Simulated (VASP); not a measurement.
Wanted: the native input for a VASP 6.6.1 run.

- Task: single point
- Functional: PBE
- Potentials or basis: VASP PAW PBE potentials, release 64 (Ge_d, Mo_sv)
- Cutoff: 520 eV
- k mesh: 4 × 4 × 4
- Occupations: gaussian, width 0.1 eV
- Spin: no spin polarisation
- Dipole correction: no
- Further INCAR settings: ALGO = Fast; EDIFF = 1e-06; NBANDS = 58

The structure of Ge6Mo lies in POSCAR:

```
Ge6Mo
1.0
   -3.5454074100      3.5454074100      3.5454074100
    3.5454074100     -3.5454074100      3.5454074100
    3.5454074100      3.5454074100     -3.5454074100
Ge Mo
6 1
Direct
    0.0000000000      0.2915476600      0.2915476600
    0.0000000000      0.7084523400      0.7084523400
    0.2915476600      0.0000000000      0.2915476600
    0.7084523400      0.0000000000      0.7084523400
    0.2915476600      0.2915476600      0.0000000000
    0.7084523400      0.7084523400      0.0000000000
    0.0000000000      0.0000000000      0.0000000000
```

The cell was built by a generator and needn't be a form met in nature.

The cell isn't the ideal one: species swapped into the RuF6 type (Im-3m, No. 229).

The input as run:

INCAR

```
ALGO = Fast
EDIFF = 1E-6
ENCUT = 520
GGA = PE
ISIF = 2
ISMEAR = 0
LASPH = True
LCHARG = False
LREAL = False
LWAVE = False
NBANDS = 58
NELM = 100
PREC = Accurate
SIGMA = 0.1
```

KPOINTS

```
k-points
0
Gamma
  4 4 4
```

Potentials or basis: VASP PAW PBE potentials, release 64 (Ge_d, Mo_sv).

The run is started by

```bash
$ cat potpaw_PBE.64/Ge_d/POTCAR potpaw_PBE.64/Mo_sv/POTCAR > POTCAR
$ mpirun -np 1 vasp_std > vasp.out
```

It gave:

The pressure is 33.7 GPa. The largest force is 10.712 eV/Å. The band gap on the k mesh is none (metal or under the smearing width).

Caveat: the pressure on the cell as given is tens of GPa; forces of over 1 eV/Å show positions far from the minimum, so gaps and moduli don't describe the material at rest.

Run time: 87 s on 1 thread of AMD EPYC 9R45 96-Core Processor (Zen 5) (shared host), peak memory 0.32 GiB.
